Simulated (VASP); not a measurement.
Input:

```xyz
2
Lattice="0.0000 2.5505 2.4524 2.5505 0.0000 2.4524 2.5505 2.5505 0.0000" Properties=species:S:1:pos:R:3 pbc="T T T"
Y      0.0000     0.0000     0.0000
N      2.5505     2.5505     2.4524
```

These are PBE GGA, VASP's PBE PAW potentials (set 64) (plane waves; VASP 6.6.1) values and carry that method's errors. Run with 600 eV cut-off, 8×8×8 Γ-centred mesh, Gaussian smearing of 0.050 eV, potentials Y_sv N.

Q: Give the stress tensor in GPa (positive for a compressed cell).

A: 
```
-12.29    0.00    0.00
  0.00  -12.29    0.00
  0.00    0.00   -6.14
```
The pressure is its mean diagonal, -10.24 GPa.

The compound is YN in the rock salt structure. This cell was strained or had an atom moved on purpose.
